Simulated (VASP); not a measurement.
Calculation: PBE GGA, VASP's PBE PAW potentials (set 64) (plane waves; VASP 6.6.1).

The input files of a VASP run:

KPOINTS:
```
Automatic
0
Gamma
10 10 10
0 0 0
```

**POSCAR**
```
Eu
1
   -2.3038480000     2.3327270000     2.2377590000
    2.3038480000    -2.3327270000     2.2377590000
    2.3038480000     2.3327270000    -2.2377590000
Eu
1
Direct
  0.0000000000   0.0000000000   0.0000000000
```

**INCAR**
```
# general
SYSTEM  = Eu
PREC    = Accurate
ENCUT   = 400   # plane-wave cut-off (eV)
LREAL   = F   # projection in real space or not
LASPH   = T   # aspherical one-centre terms

# electronic loop
EDIFF   = 1E-6
NELM    = 100   # most electronic steps
ALGO    = Normal   # blocked Davidson
IMIX    = 1
AMIX    = 0.05
BMIX    = 3.0
LMAXMIX = 6   # l cut-off of mixed one-centre charges

# smearing
ISMEAR  = 1
SIGMA   = 0.1   # width (eV)

# functional
GGA     = PE   # PBE

# ions
ISIF    = 2   # forces and stress, cell fixed

# output
LWAVE   = F
LCHARG  = F
```

POTCAR, in this order: Eu_2 (PBE.64 set). Program: vasp_std.

What VASP printed:

### OSZICAR
```
...
DAV:  12    -0.184004131389E+01   -0.10684E-02   -0.15304E-05  3664   0.465E-02    0.448E+00
DAV:  13    -0.184099620485E+01   -0.95489E-03   -0.13381E-05  3576   0.436E-02    0.425E+00
DAV:  14    -0.184184892329E+01   -0.85272E-03   -0.11892E-05  3632   0.410E-02    0.404E+00
DAV:  15    -0.184260963365E+01   -0.76071E-03   -0.10385E-05  3496   0.384E-02    0.384E+00
DAV:  16    -0.184328743717E+01   -0.67780E-03   -0.92859E-06  3592   0.361E-02    0.365E+00
DAV:  17    -0.184389053260E+01   -0.60310E-03   -0.81269E-06  3560   0.339E-02    0.347E+00
DAV:  18    -0.184442629900E+01   -0.53577E-03   -0.72933E-06  3624   0.318E-02    0.329E+00
DAV:  19    -0.184490141670E+01   -0.47512E-03   -0.64218E-06  3528   0.298E-02    0.313E+00
DAV:  20    -0.184532192064E+01   -0.42050E-03   -0.57821E-06  3592   0.281E-02    0.297E+00
DAV:  21    -0.184569328232E+01   -0.37136E-03   -0.51226E-06  3504   0.263E-02    0.282E+00
DAV:  22    -0.184602045130E+01   -0.32717E-03   -0.46483E-06  3608   0.248E-02    0.268E+00
DAV:  23    -0.184630792024E+01   -0.28747E-03   -0.41411E-06  3480   0.233E-02    0.255E+00
DAV:  24    -0.184655975227E+01   -0.25183E-03   -0.37825E-06  3656   0.220E-02    0.242E+00
DAV:  25    -0.184677963286E+01   -0.21988E-03   -0.34098E-06  3520   0.206E-02    0.230E+00
DAV:  26    -0.184697089570E+01   -0.19126E-03   -0.31406E-06  3664   0.195E-02    0.218E+00
DAV:  27    -0.184713656246E+01   -0.16567E-03   -0.28590E-06  3600   0.184E-02    0.208E+00
DAV:  28    -0.184727936206E+01   -0.14280E-03   -0.26394E-06  3552   0.174E-02    0.197E+00
DAV:  29    -0.184740176306E+01   -0.12240E-03   -0.24411E-06  3432   0.165E-02    0.187E+00
DAV:  30    -0.184750599599E+01   -0.10423E-03   -0.22811E-06  3336   0.156E-02    0.178E+00
DAV:  31    -0.184759407556E+01   -0.88080E-04   -0.21329E-06  3176   0.148E-02    0.169E+00
DAV:  32    -0.184766781825E+01   -0.73743E-04   -0.20054E-06  3056   0.141E-02    0.161E+00
DAV:  33    -0.184772886125E+01   -0.61043E-04   -0.18980E-06  3168   0.134E-02    0.153E+00
DAV:  34    -0.184777867883E+01   -0.49818E-04   -0.17895E-06  2976   0.128E-02    0.145E+00
DAV:  35    -0.184781858715E+01   -0.39908E-04   -0.16253E-06  2600   0.122E-02    0.138E+00
DAV:  36    -0.184784979577E+01   -0.31209E-04   -0.19487E-06  3160   0.117E-02    0.131E+00
DAV:  37    -0.184787336366E+01   -0.23568E-04   -0.15207E-06  2552   0.112E-02    0.124E+00
DAV:  38    -0.184789026180E+01   -0.16898E-04   -0.17819E-06  2992   0.110E-02    0.118E+00
DAV:  39    -0.184790133988E+01   -0.11078E-04   -0.14004E-06  2528   0.104E-02    0.112E+00
DAV:  40    -0.184790737646E+01   -0.60366E-05   -0.16666E-06  2840   0.106E-02    0.107E+00
DAV:  41    -0.184790905207E+01   -0.16756E-05   -0.13386E-06  2464   0.990E-03    0.101E+00
DAV:  42    -0.184790698743E+01    0.20646E-05   -0.15630E-06  2696   0.103E-02    0.962E-01
DAV:  43    -0.184790172268E+01    0.52647E-05   -0.12606E-06  2272   0.941E-03    0.914E-01
DAV:  44    -0.184789374712E+01    0.79756E-05   -0.14719E-06  2456   0.103E-02    0.869E-01
DAV:  45    -0.184788349356E+01    0.10254E-04   -0.12647E-06  2296   0.943E-03    0.825E-01
DAV:  46    -0.184787134449E+01    0.12149E-04   -0.13522E-06  2504   0.987E-03    0.784E-01
DAV:  47    -0.184785764027E+01    0.13704E-04   -0.12107E-06  2248   0.918E-03    0.745E-01
DAV:  48    -0.184784267430E+01    0.14966E-04   -0.12248E-06  2320   0.949E-03    0.708E-01
DAV:  49    -0.184782671579E+01    0.15959E-04   -0.12673E-06  2408   0.987E-03    0.673E-01
DAV:  50    -0.184780999333E+01    0.16722E-04   -0.12092E-06  2120   0.962E-03    0.639E-01
DAV:  51    -0.184779270891E+01    0.17284E-04   -0.11651E-06  2208   0.974E-03    0.608E-01
DAV:  52    -0.184777503554E+01    0.17673E-04   -0.11517E-06  1920   0.102E-02    0.577E-01
DAV:  53    -0.184775713001E+01    0.17906E-04   -0.12406E-06  2256   0.109E-02    0.549E-01
DAV:  54    -0.184773913153E+01    0.17998E-04   -0.12215E-06  2496   0.107E-02    0.522E-01
DAV:  55    -0.184772115109E+01    0.17980E-04   -0.11322E-06  2048   0.979E-03    0.496E-01
DAV:  56    -0.184770328589E+01    0.17865E-04   -0.11558E-06  2424   0.103E-02    0.471E-01
DAV:  57    -0.184768562574E+01    0.17660E-04   -0.10892E-06  2216   0.948E-03    0.448E-01
DAV:  58    -0.184766823299E+01    0.17393E-04   -0.99475E-07  2232   0.873E-03    0.426E-01
DAV:  59    -0.184765117034E+01    0.17063E-04   -0.10015E-06  2096   0.853E-03    0.405E-01
DAV:  60    -0.184763448268E+01    0.16688E-04   -0.94292E-07  2272   0.843E-03    0.385E-01
DAV:  61    -0.184761821150E+01    0.16271E-04   -0.94732E-07  2064   0.821E-03    0.366E-01
DAV:  62    -0.184760238597E+01    0.15826E-04   -0.89921E-07  2152   0.826E-03    0.348E-01
DAV:  63    -0.184758703310E+01    0.15353E-04   -0.90437E-07  2064   0.806E-03    0.331E-01
DAV:  64    -0.184757216973E+01    0.14863E-04   -0.85282E-07  2144   0.809E-03    0.315E-01
DAV:  65    -0.184755781067E+01    0.14359E-04   -0.86710E-07  2096   0.785E-03    0.299E-01
DAV:  66    -0.184754396272E+01    0.13848E-04   -0.80800E-07  2208   0.786E-03    0.285E-01
DAV:  67    -0.184753063152E+01    0.13331E-04   -0.81580E-07  2072   0.764E-03    0.271E-01
DAV:  68    -0.184751781671E+01    0.12815E-04   -0.77109E-07  2160   0.768E-03    0.258E-01
DAV:  69    -0.184750551758E+01    0.12299E-04   -0.77419E-07  2144   0.746E-03    0.245E-01
DAV:  70    -0.184749372868E+01    0.11789E-04   -0.74204E-07  2184   0.758E-03    0.234E-01
DAV:  71    -0.184748244439E+01    0.11284E-04   -0.72554E-07  2032   0.726E-03    0.222E-01
DAV:  72    -0.184747165494E+01    0.10789E-04   -0.70101E-07  2184   0.736E-03    0.212E-01
DAV:  73    -0.184746135227E+01    0.10303E-04   -0.68935E-07  2112   0.715E-03    0.202E-01
DAV:  74    -0.184745152327E+01    0.98290E-05   -0.65244E-07  2176   0.706E-03    0.192E-01
DAV:  75    -0.184744215591E+01    0.93674E-05   -0.64027E-07  2016   0.684E-03    0.183E-01
DAV:  76    -0.184743323706E+01    0.89188E-05   -0.61400E-07  2200   0.698E-03    0.174E-01
DAV:  77    -0.184742475419E+01    0.84829E-05   -0.60260E-07  1992   0.678E-03    0.166E-01
DAV:  78    -0.184741668942E+01    0.80648E-05   -0.55781E-07  2016   0.689E-03    0.158E-01
DAV:  79    -0.184740902809E+01    0.76613E-05   -0.54536E-07  1744   0.687E-03    0.151E-01
DAV:  80    -0.184740175881E+01    0.72693E-05   -0.59035E-07  2064   0.770E-03    0.144E-01
DAV:  81    -0.184739486728E+01    0.68915E-05   -0.58676E-07  1872   0.766E-03    0.138E-01
DAV:  82    -0.184738833856E+01    0.65287E-05   -0.54712E-07  1848   0.737E-03    0.131E-01
DAV:  83    -0.184738215772E+01    0.61808E-05   -0.53767E-07  1920   0.734E-03    0.125E-01
DAV:  84    -0.184737630920E+01    0.58485E-05   -0.47741E-07  1648   0.718E-03    0.120E-01
DAV:  85    -0.184737077970E+01    0.55295E-05   -0.55474E-07  1848   0.786E-03    0.114E-01
DAV:  86    -0.184736555725E+01    0.52224E-05   -0.48204E-07  1864   0.718E-03    0.109E-01
DAV:  87    -0.184736062404E+01    0.49332E-05   -0.46367E-07  1672   0.725E-03    0.104E-01
DAV:  88    -0.184735597100E+01    0.46530E-05   -0.48525E-07  1920   0.723E-03    0.999E-02
DAV:  89    -0.184735158194E+01    0.43891E-05   -0.41610E-07  1664   0.709E-03    0.956E-02
DAV:  90    -0.184734744660E+01    0.41353E-05   -0.47741E-07  1760   0.726E-03    0.914E-02
DAV:  91    -0.184734355273E+01    0.38939E-05   -0.39979E-07  1696   0.664E-03    0.875E-02
DAV:  92    -0.184733988519E+01    0.36675E-05   -0.39599E-07  1640   0.679E-03    0.838E-02
DAV:  93    -0.184733643651E+01    0.34487E-05   -0.39944E-07  1776   0.673E-03    0.803E-02
DAV:  94    -0.184733319314E+01    0.32434E-05   -0.36603E-07  1608   0.657E-03    0.770E-02
DAV:  95    -0.184733014545E+01    0.30477E-05   -0.37403E-07  1624   0.667E-03    0.738E-02
DAV:  96    -0.184732728289E+01    0.28626E-05   -0.33791E-07  1600   0.636E-03    0.708E-02
DAV:  97    -0.184732459424E+01    0.26887E-05   -0.33529E-07  1560   0.660E-03    0.680E-02
DAV:  98    -0.184732207330E+01    0.25209E-05   -0.35081E-07  1704   0.667E-03    0.653E-02
DAV:  99    -0.184731970928E+01    0.23640E-05   -0.31847E-07  1520   0.639E-03    0.628E-02
DAV: 100    -0.184731749402E+01    0.22153E-05   -0.31845E-07  1648   0.647E-03
   1 F= -.18473175E+01 E0= -.18472350E+01  d E =-.247467E-03
```

### OUTCAR
```
------------------------ aborting loop EDIFF was not reached (unconverged)  ----------------------------
  FORCE on cell =-STRESS in cart. coord.  units (eV):
  Direction    XX          YY          ZZ          XY          YZ          ZX
  --------------------------------------------------------------------------------------
  Total       -0.1644577     -0.1785234     -0.0997669      0.0000000      0.0000000     -0.0000000
  in kB       -5.4773907     -5.9458601     -3.3228144      0.0000000      0.0000000     -0.0000000
  external PRESSURE =      -4.9153551 kB  Pullay stress =       0.0000000 kB
  volume of cell :       48.11
      direct lattice vectors                 reciprocal lattice vectors
    -2.303848000  2.332727000  2.237759000     0.000000000  0.214341412  0.223437823
     2.303848000 -2.332727000  2.237759000     0.217028207  0.000000000  0.223437823
     2.303848000  2.332727000 -2.237759000     0.217028207  0.214341412  0.000000000
 POSITION                                       TOTAL-FORCE (eV/Angst)
 -----------------------------------------------------------------------------------
      0.00000      0.00000      0.00000        -0.000000      0.000000      0.000000
 -----------------------------------------------------------------------------------
    total drift:                                0.000000      0.000000      0.000000
  FREE ENERGIE OF THE ION-ELECTRON SYSTEM (eV)
  ---------------------------------------------------
  free  energy   TOTEN  =        -1.8473174940 eV

  energy  without entropy=       -1.8470700270  energy(sigma->0) =       -1.84723501
```
(Selected blocks of OUTCAR.)

**stdout**
```
...
DAV:  81    -0.184739486728E+01    0.68915E-05   -0.58676E-07  1872   0.766E-03    0.138E-01
DAV:  82    -0.184738833856E+01    0.65287E-05   -0.54712E-07  1848   0.737E-03    0.131E-01
DAV:  83    -0.184738215772E+01    0.61808E-05   -0.53767E-07  1920   0.734E-03    0.125E-01
DAV:  84    -0.184737630920E+01    0.58485E-05   -0.47741E-07  1648   0.718E-03    0.120E-01
DAV:  85    -0.184737077970E+01    0.55295E-05   -0.55474E-07  1848   0.786E-03    0.114E-01
DAV:  86    -0.184736555725E+01    0.52224E-05   -0.48204E-07  1864   0.718E-03    0.109E-01
DAV:  87    -0.184736062404E+01    0.49332E-05   -0.46367E-07  1672   0.725E-03    0.104E-01
DAV:  88    -0.184735597100E+01    0.46530E-05   -0.48525E-07  1920   0.723E-03    0.999E-02
DAV:  89    -0.184735158194E+01    0.43891E-05   -0.41610E-07  1664   0.709E-03    0.956E-02
DAV:  90    -0.184734744660E+01    0.41353E-05   -0.47741E-07  1760   0.726E-03    0.914E-02
DAV:  91    -0.184734355273E+01    0.38939E-05   -0.39979E-07  1696   0.664E-03    0.875E-02
DAV:  92    -0.184733988519E+01    0.36675E-05   -0.39599E-07  1640   0.679E-03    0.838E-02
DAV:  93    -0.184733643651E+01    0.34487E-05   -0.39944E-07  1776   0.673E-03    0.803E-02
DAV:  94    -0.184733319314E+01    0.32434E-05   -0.36603E-07  1608   0.657E-03    0.770E-02
DAV:  95    -0.184733014545E+01    0.30477E-05   -0.37403E-07  1624   0.667E-03    0.738E-02
DAV:  96    -0.184732728289E+01    0.28626E-05   -0.33791E-07  1600   0.636E-03    0.708E-02
DAV:  97    -0.184732459424E+01    0.26887E-05   -0.33529E-07  1560   0.660E-03    0.680E-02
DAV:  98    -0.184732207330E+01    0.25209E-05   -0.35081E-07  1704   0.667E-03    0.653E-02
DAV:  99    -0.184731970928E+01    0.23640E-05   -0.31847E-07  1520   0.639E-03    0.628E-02
DAV: 100    -0.184731749402E+01    0.22153E-05   -0.31845E-07  1648   0.647E-03

 -----------------------------------------------------------------------------
|                                                                             |
|           W    W    AA    RRRRR   N    N  II  N    N   GGGG   !!!           |
|           W    W   A  A   R    R  NN   N  II  NN   N  G    G  !!!           |
|           W    W  A    A  R    R  N N  N  II  N N  N  G       !!!           |
|           W WW W  AAAAAA  RRRRR   N  N N  II  N  N N  G  GGG   !            |
|           WW  WW  A    A  R   R   N   NN  II  N   NN  G    G                |
|           W    W  A    A  R    R  N    N  II  N    N   GGGG   !!!           |
|                                                                             |
|     The electronic self-consistency was not achieved in the given           |
|     number of steps (NELM). The forces and other quantities evaluated       |
|     might not be reliable so examine the results carefully. If you find     |
|     spurious results, we suggest increasing NELM, if you were close to      |
|     convergence or switching to a different ALGO or adjusting the           |
|     density mixing parameters otherwise.                                    |
|                                                                             |
 -----------------------------------------------------------------------------

   1 F= -.18473175E+01 E0= -.18472350E+01  d E =-.247467E-03
```

The run did not converge; its last values are not results.

The 4f electrons are frozen in the core of the lanthanide potential, so the 4f levels and their magnetism are missing.

The crystal is bcc Eu with its cell strained to body-centred orthorhombic (Immm). The cell was not relaxed at this level. The run is one of a series of settings (AMIX = 0.05, BMIX = 3.0, IMIX = 1 against the base run), some of them coarse on purpose.
